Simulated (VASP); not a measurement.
A VASP 6.6.1 single-point calculation on BaS

INCAR

```
ISMEAR = 1
LWAVE = .FALSE.
GGA = PE
NELM = 62
EDIFF = 1E-7
NSW = 0
LASPH = .TRUE.
LREAL = .FALSE.
IBRION = -1
ENCUT = 520
ISIF = 2
SIGMA = 0.4
LCHARG = .FALSE.
NBANDS = 15
PREC = Accurate
```

KPOINTS

```
KPOINTS created by Atomic Simulation Environment
0
Gamma
6 6 6
0 0 0
```

POSCAR

```
Ba S
 1.0000000000000000
     3.8337582615999999    0.0000000000000000    0.0000000000000000
     0.0000000000000000    3.8337582615999999    0.0000000000000000
     0.0000000000000000    0.0000000000000000    3.8506267980000000
 Ba  S
   1   1
Cartesian
  0.0000000000000000  0.0000000000000000  0.0000000000000000
  1.9168791307999999  1.9168791307999999  1.9253133990000000
```

The recommended PBE PAW datasets give the neutral cell 16 valence electrons.

Command

```
mpirun -np 1 vasp_std
```

OSZICAR

```
N       E                     dE             d eps       ncg     rms          rms(c)
DAV:   1     0.761039156716E+02    0.76104E+02   -0.70860E+03  1200   0.947E+02
DAV:   2    -0.619881383416E+01   -0.82303E+02   -0.76379E+02  1629   0.172E+02
DAV:   3    -0.101081356013E+02   -0.39093E+01   -0.38841E+01  1702   0.377E+01
DAV:   4    -0.101682541824E+02   -0.60119E-01   -0.60111E-01  1479   0.481E+00
DAV:   5    -0.101696460633E+02   -0.13919E-02   -0.13919E-02  1633   0.612E-01    0.481E+00
DAV:   6    -0.975179601785E+01    0.41785E+00   -0.45370E-01  1431   0.479E+00    0.348E+00
DAV:   7    -0.973657700251E+01    0.15219E-01   -0.17377E-01  1536   0.262E+00    0.172E+00
DAV:   8    -0.974094911270E+01   -0.43721E-02   -0.32965E-02  1396   0.113E+00    0.210E-01
DAV:   9    -0.974041005041E+01    0.53906E-03   -0.31743E-03  1550   0.421E-01    0.106E-01
DAV:  10    -0.974061837260E+01   -0.20832E-03   -0.43607E-04  1389   0.146E-01    0.428E-02
DAV:  11    -0.974072255046E+01   -0.10418E-03   -0.14950E-04  1473   0.993E-02    0.271E-02
DAV:  12    -0.974072267453E+01   -0.12406E-06   -0.72237E-06  1642   0.224E-02    0.164E-02
DAV:  13    -0.974072150111E+01    0.11734E-05   -0.15146E-06  1489   0.947E-03    0.235E-03
DAV:  14    -0.974072170431E+01   -0.20320E-06   -0.17577E-07  1459   0.246E-03    0.279E-03
DAV:  15    -0.974072169522E+01    0.90886E-08   -0.17867E-08   817   0.124E-03
   1 F= -.97407217E+01 E0= -.97483500E+01  d E =0.228851E-01
```

Standard output (part)

```
POSCAR found type information on POSCAR BaS
 POSCAR found :  2 types and       2 ions
 LDA part: xc-table for (Slater+PW92), standard interpolation
 POSCAR, INCAR and KPOINTS ok, starting setup
 WAVECAR not read
 entering main loop
```

From OUTCAR

```
k-points           NKPTS =     40   k-points in BZ     NKDIM =     40   number of bands    NBANDS=     15

   NELECT =      16.0000    total number of electrons

   dimension x,y,z NGX =    30 NGY =   30 NGZ =   30
   dimension x,y,z NGXF=    60 NGYF=   60 NGZF=   60

  energy-cutoff  :      520.00
  volume of cell :       56.60
      direct lattice vectors                 reciprocal lattice vectors
     3.833758262  0.000000000  0.000000000     0.260840651  0.000000000  0.000000000
     0.000000000  3.833758262  0.000000000     0.000000000  0.260840651  0.000000000
     0.000000000  0.000000000  3.850626798     0.000000000  0.000000000  0.259697980

 k-points in reciprocal lattice and weights: KPOINTS created by Atomic Simulation Env
   0.00000000  0.00000000  0.00000000       0.005
   0.16666667  0.00000000  0.00000000       0.019
   0.33333333  0.00000000  0.00000000       0.019
   0.50000000  0.00000000  0.00000000       0.009
   0.16666667  0.16666667  0.00000000       0.019
   0.33333333  0.16666667  0.00000000       0.037
   0.50000000  0.16666667  0.00000000       0.019
   0.33333333  0.33333333  0.00000000       0.019
   ...

 E-fermi :   3.0249

 k-point     1 :       0.0000    0.0000    0.0000
  band No.  band energies     occupation
      1     -24.1486      2.00000
      2      -8.9570      2.00000
      3      -8.9465      2.00000
      4      -8.9465      2.00000
      5      -8.0592      2.00000
      6       2.8702      1.60373
      7       2.8997      1.50235
      8       2.8997      1.50235
      9       4.4479     -0.00001
     10       4.4504     -0.00001
     11       6.8222     -0.00000
     12       9.5247     -0.00000
     13       9.5247     -0.00000
     14       9.5646     -0.00000
     15      13.8705      0.00000

 k-point     2 :       0.1667    0.0000    0.0000
  band No.  band energies     occupation
      1     -24.1262      2.00000
      2      -9.4751      2.00000
      3      -8.9269      2.00000
      4      -8.9167      2.00000
      5      -7.6131      2.00000
      6       1.8912      2.00046
      7       2.7138      1.96836
      8       2.7476      1.91508
      9       4.6455     -0.00000
     10       5.4778     -0.00000
     11       7.7694     -0.00000
     12       9.5257     -0.00000
     13       9.5552     -0.00000
     14       9.6825     -0.00000
     15      12.2673      0.00000

 k-point     3 :       0.3333    0.0000    0.0000
  band No.  band energies     occupation
      1     -24.0808      2.00000
      2     -10.1266      2.00000
      3      -8.8654      2.00000
      4      -8.8559      2.00000
      5      -7.0822      2.00000
      6       0.6196      2.00000
      7       2.4011      2.04988
      8       2.4425      2.05912
      9       5.1392     -0.00000
     10       7.6197     -0.00000
     11       9.3132     -0.00000
     12       9.7350     -0.00000
     13       9.7431     -0.00000
     14      10.0559     -0.00000
     15      10.3386     -0.00000

 ...

  Total        0.3834977      0.3834977      0.2401263      0.0000000      0.0000000      0.0000000
  in kB       10.8565652     10.8565652      6.7978160      0.0000000      0.0000000      0.0000000
  external PRESSURE =       9.5036488 kB  Pullay stress =       0.0000000 kB

 POSITION                                       TOTAL-FORCE (eV/Angst)
 -----------------------------------------------------------------------------------
      0.00000      0.00000      0.00000         0.000000      0.000000      0.000000
      1.91688      1.91688      1.92531         0.000000      0.000000      0.000000
 -----------------------------------------------------------------------------------
    total drift:                                0.000000     -0.000000     -0.000000

  FREE ENERGIE OF THE ION-ELECTRON SYSTEM (eV)
  ---------------------------------------------------
  free  energy   TOTEN  =        -9.7407216952 eV

  energy  without entropy=       -9.7636067572  energy(sigma->0) =       -9.74835005
```

It converged. Results: gap between bands v and c on the k mesh 1.44 eV; least direct gap on the k mesh 1.55 eV; pressure 1.0 GPa. Band v is the last that the valence electrons fill when counted band by band, and c is the next.

One setting is odd (smearing far too wide), but here it hardly changes the result.

On sound settings PBE gives a gap of 1.43 eV on its mesh and a pressure of 1.0 GPa for the intended cell. This run's energy (σ→0) differs from it by 0 meV an atom.

The run took about 14 s on one core of a shared host (Intel Xeon 6975P-C) and held 0.19 GiB at most.
